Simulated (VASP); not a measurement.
Given:

```
CELL_PARAMETERS angstrom
      4.86610     0.00000     0.00000
      0.00000     4.86610     0.00000
      0.00000     0.00000     3.38702
ATOMIC_POSITIONS crystal
  Pb 0.00000 0.00000 0.00000
  Pb 0.50000 0.50000 0.50000
  O  0.30696 0.30696 0.00000
  O  0.80696 0.19304 0.50000
  O  0.19304 0.80696 0.50000
  O  0.69304 0.69304 0.00000
```

Calculation: LDA (Ceperley-Alder, Perdew-Zunger), VASP's LDA PAW potentials (set 64) (plane waves; VASP). Run with 620 eV cut-off, 5×5×7 Γ-centred mesh, Gaussian smearing of 0.050 eV, potentials Pb_d O.

Energy and stress use the plane-wave basis of the starting cell, which is already compressed: its pressure at this level is 4.8 GPa.

Q: The ions, cell shape and volume at an external pressure of 10.0 GPa are relaxed. Predict the relaxed structure.

A: 
```
CELL_PARAMETERS angstrom
      4.80421     0.00000     0.00000
      0.00000     4.80421     0.00000
      0.00000     0.00000     3.38058
ATOMIC_POSITIONS crystal
  Pb 0.00000 0.00000 0.00000
  Pb 0.50000 0.50000 0.50000
  O  0.30697 0.30697 0.00000
  O  0.80697 0.19303 0.50000
  O  0.19303 0.80697 0.50000
  O  0.69303 0.69303 0.00000
```
Space group P4_2/mnm (136), at a tolerance of 0.03 Å.

Q: How do energy and volume change from the first to the last step?

A: The energy (σ→0) changes by +16.4 meV/atom and the volume by -2.7 %, in 9 ionic steps.

The compound is PbO2 in the rutile structure. This run relaxes it under an external pressure of 10 GPa. Symmetry was kept, so distortions that lower it aren't found.
